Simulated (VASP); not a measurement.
Calculation: PBE GGA, VASP's PBE PAW potentials (set 64) (plane waves; VASP 6.6.1).

VASP input:

File KPOINTS:
```
Automatic mesh
0
Gamma
3 3 3
0 0 0
```

### INCAR
```
# general
SYSTEM =CsSnI3
PREC   =Accurate
ENCUT  =400
LREAL  =.False.   # projection in real space or not
LASPH  =.True.   # aspherical one-centre terms

# electronic loop
EDIFF  =1E-6
NELM   =100   # most electronic steps
ALGO   =Normal   # blocked Davidson
LMAXMIX=4

# smearing
ISMEAR =0   # Gaussian
SIGMA  =0.05   # width (eV)

# functional
GGA    =PE

# ions
IBRION =2   # conjugate gradients
NSW    =60   # most ionic steps
ISIF   =3   # ions, shape and volume
EDIFFG =-0.02   # ionic stop

# output
LWAVE  =.False.
LCHARG =.False.
```

### POSCAR
```
CsSnI3
1
    6.2403363930     0.0000000000    -0.0000000000
    0.0000000000     6.2403363930    -0.0000000000
    0.0000000000     0.0000000000     6.2403363930
Cs Sn I
1 1 3
Direct
  0.0000000000   0.0000000000   0.0000000000
  0.5000000000   0.5000000000   0.5000000000
  0.5000000000   0.0000000000   0.5000000000
  0.0000000000   0.5000000000   0.5000000000
  0.5000000000   0.5000000000   0.0000000000
```

POTCAR, in this order: Cs_sv Sn_d I (PBE.64 set). Program: vasp_std.

What VASP printed:

OSZICAR:
```
       N       E                     dE             d eps       ncg     rms          rms(c)
DAV:   1     0.322526137679E+03    0.32253E+03   -0.16070E+04   208   0.126E+03
DAV:   2     0.196585732333E+02   -0.30287E+03   -0.29687E+03   278   0.285E+02
DAV:   3    -0.133642408819E+02   -0.33023E+02   -0.32964E+02   242   0.110E+02
DAV:   4    -0.144198824740E+02   -0.10556E+01   -0.10544E+01   270   0.239E+01
DAV:   5    -0.144611067543E+02   -0.41224E-01   -0.41221E-01   318   0.419E+00    0.431E+00
DAV:   6    -0.142315343531E+02    0.22957E+00   -0.43449E-01   246   0.361E+00    0.286E+00
DAV:   7    -0.142142039642E+02    0.17330E-01   -0.29666E-01   262   0.236E+00    0.992E-01
DAV:   8    -0.142170963784E+02   -0.28924E-02   -0.43413E-02   244   0.146E+00    0.259E-01
DAV:   9    -0.142172598133E+02   -0.16343E-03   -0.54719E-03   246   0.560E-01    0.868E-02
DAV:  10    -0.142172901970E+02   -0.30384E-04   -0.68142E-04   244   0.182E-01    0.392E-02
DAV:  11    -0.142173664327E+02   -0.76236E-04   -0.37834E-04   256   0.118E-01    0.425E-02
DAV:  12    -0.142173635856E+02    0.28471E-05   -0.24095E-05   256   0.251E-02    0.274E-02
DAV:  13    -0.142173616951E+02    0.18905E-05   -0.27915E-06   222   0.102E-02    0.126E-02
DAV:  14    -0.142173604930E+02    0.12021E-05   -0.32662E-06   178   0.133E-02    0.125E-03
DAV:  15    -0.142173604998E+02   -0.68035E-08   -0.39776E-07   122   0.361E-03
   1 F= -.14217360E+02 E0= -.14217360E+02  d E =-.142174E+02
```

**OUTCAR**
```
------------------------ aborting loop because EDIFF is reached ----------------------------------------
  FORCE on cell =-STRESS in cart. coord.  units (eV):
  Direction    XX          YY          ZZ          XY          YZ          ZX
  --------------------------------------------------------------------------------------
  Total       -0.0270674     -0.0270674     -0.0270674      0.0000000      0.0000000      0.0000000
  in kB       -0.1784571     -0.1784571     -0.1784571      0.0000000      0.0000000      0.0000000
  external PRESSURE =      -0.1784571 kB  Pullay stress =       0.0000000 kB
  volume of cell :      243.01
      direct lattice vectors                 reciprocal lattice vectors
     6.240336393  0.000000000  0.000000000     0.160247771  0.000000000  0.000000000
     0.000000000  6.240336393  0.000000000     0.000000000  0.160247771  0.000000000
     0.000000000  0.000000000  6.240336393     0.000000000  0.000000000  0.160247771
 POSITION                                       TOTAL-FORCE (eV/Angst)
 -----------------------------------------------------------------------------------
      0.00000      0.00000      0.00000         0.000000      0.000000      0.000000
      3.12017      3.12017      3.12017         0.000000      0.000000      0.000000
      3.12017      0.00000      3.12017         0.000000      0.000000      0.000000
      0.00000      3.12017      3.12017         0.000000      0.000000      0.000000
      3.12017      3.12017      0.00000         0.000000      0.000000      0.000000
 -----------------------------------------------------------------------------------
    total drift:                                0.000000     -0.000000     -0.000000
  FREE ENERGIE OF THE ION-ELECTRON SYSTEM (eV)
  ---------------------------------------------------
  free  energy   TOTEN  =       -14.2173604998 eV

  energy  without entropy=      -14.2173604998  energy(sigma->0) =      -14.21736050

 reached required accuracy - stopping structural energy minimisation
```
(Selected blocks of OUTCAR.)

### OUTCAR
```
 val. band max:        1.2000066791   @ k =   0.3333   0.3333   0.3333

 cond. band min:       4.2738562849   @ k =   0.3333   0.3333   0.3333


 Fermi energy:         1.4850119121

 k-point     1 :       0.0000    0.0000    0.0000
  band No.  band energies     occupation
      1     -19.5716      2.00000
      2     -19.2998      2.00000
      3     -19.2998      2.00000
      4     -19.2811      2.00000
      5     -19.2811      2.00000
      6     -19.2811      2.00000
      7     -10.4739      2.00000
      8      -9.7939      2.00000
      9      -9.7939      2.00000
     10      -6.3607      2.00000
     11      -6.3607      2.00000
     12      -6.3607      2.00000
     13      -3.4401      2.00000
     14      -1.8841      2.00000
     15      -1.8841      2.00000
     16      -1.8841      2.00000
     17       0.4313      2.00000
     18       0.4313      2.00000
     19       0.4313      2.00000
     20       0.5826      2.00000
     21       0.5826      2.00000
     22       0.5826      2.00000
     23       4.9310      0.00000
     24       5.8866      0.00000
     25       5.8866      0.00000
     26       6.2318      0.00000

 k-point     2 :       0.3333    0.0000    0.0000
  band No.  band energies     occupation
      1     -19.5713      2.00000
      2     -19.2998      2.00000
      3     -19.2987      2.00000
      4     -19.2812      2.00000
      5     -19.2812      2.00000
      6     -19.2811      2.00000
      7     -10.3521      2.00000
      8      -9.9359      2.00000
      9      -9.7918      2.00000
     10      -6.3561      2.00000
     11      -6.3561      2.00000
     12      -6.3480      2.00000
     13      -4.1548      2.00000
     14      -1.8014      2.00000
     15      -1.8014      2.00000
     16      -0.5276      2.00000
     17       0.2639      2.00000
     18       0.2639      2.00000
     19       0.3131      2.00000
     20       0.4868      2.00000
     21       0.4868      2.00000
     22       0.7370      2.00000
...
```

Unless said otherwise, spin-orbit coupling is left out, though it shifts the bands of the heavy elements here.

The compound is CsSnI3 in the cubic perovskite structure, the ideal cubic form; the compound distorts at low or room temperature. It was relaxed first. The start is the result of an earlier pass. The band edges printed are only those on the 3×3×3 Γ-centred mesh, which misses the R point (½, ½, ½), where the cubic form has its band edges. The gap read from them is therefore far too wide.
